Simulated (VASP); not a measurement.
Given:

```
Os
1.0
    1.37757    -2.38602     0.00000
    1.37757     2.38602     0.00000
    0.00000     0.00000     4.34116
Os
2
Direct
  0.33333   0.66667   0.25000
  0.66667   0.33333   0.75000
```

Computed with PBE GGA, VASP's PBE PAW potentials (set 64) (plane waves; VASP). Settings: 480 eV cut-off, 18×18×10 Γ-centred mesh, first-order Methfessel-Paxton smearing of 0.10 eV, potentials Os.

Each row applies one change to this cell, which was relaxed at other settings and keeps the small stress of the first row; at a fixed cut-off the stress holds a Pulay part, so it need not integrate to ΔE exactly. Stress is in GPa, positive when the cell is compressed.

```
change                                                   ΔE (meV/atom)     σxx    σyy    σzz  largest shear component, with its sign (GPa)  largest force (eV/Å)
-------------------------------------------------------  -------------  ------  -----  -----  --------------------------------------------  --------------------
none                                                               0.0   -0.49  -0.49   1.33                                          0.00                 0.000
uniaxial strain of +0.5 % along x with the ions relaxed            1.0   -4.05  -1.54   0.13                                          0.00                 0.000
uniaxial strain of -0.5 % along x with the ions relaxed            0.6    3.27   0.59   2.54                                          0.00                 0.000
uniaxial strain of +1.0 % along x with the ions relaxed            3.6   -7.42  -2.57  -1.07                                          0.00                 0.001
uniaxial strain of -1.0 % along x with the ions relaxed              …       …      …      …                                             …                     …
uniaxial strain of +1.5 % along x with the ions relaxed            7.6  -10.61  -3.56  -2.25                                          0.00                 0.001
uniaxial strain of -1.5 % along x with the ions relaxed            7.2   11.43   2.85   5.00                                          0.00                 0.001
uniaxial strain of +2.0 % along x with the ions relaxed              …       …      …      …                                             …                     …
uniaxial strain of -2.0 % along x with the ions relaxed           13.3   15.83   4.02   6.26                                          0.00                 0.002
uniaxial strain of +2.5 % along x with the ions relaxed           19.7  -16.52  -5.49  -4.53                                          0.00                 0.003
uniaxial strain of -2.5 % along x with the ions relaxed           21.3   20.47   5.21   7.54                                          0.00                 0.002
```

**Question.** Complete the blanks.

**Answer.** 
- uniaxial strain of -1.0 % along x with the ions relaxed, ΔE (meV/atom): 3.0
- uniaxial strain of -1.0 % along x with the ions relaxed, σxx: 7.25
- uniaxial strain of -1.0 % along x with the ions relaxed, σyy: 1.71
- uniaxial strain of -1.0 % along x with the ions relaxed, σzz: 3.76
- uniaxial strain of -1.0 % along x with the ions relaxed, largest shear component, with its sign (GPa): 0.00
- uniaxial strain of -1.0 % along x with the ions relaxed, largest force (eV/Å): 0.001
- uniaxial strain of +2.0 % along x with the ions relaxed, ΔE (meV/atom): 13.0
- uniaxial strain of +2.0 % along x with the ions relaxed, σxx: -13.64
- uniaxial strain of +2.0 % along x with the ions relaxed, σyy: -4.54
- uniaxial strain of +2.0 % along x with the ions relaxed, σzz: -3.41
- uniaxial strain of +2.0 % along x with the ions relaxed, largest shear component, with its sign (GPa): 0.00
- uniaxial strain of +2.0 % along x with the ions relaxed, largest force (eV/Å): 0.002

Failed runs are left out, and for metals the shear rows, which the mesh's noise covers.

The compound is Os in the hcp structure.
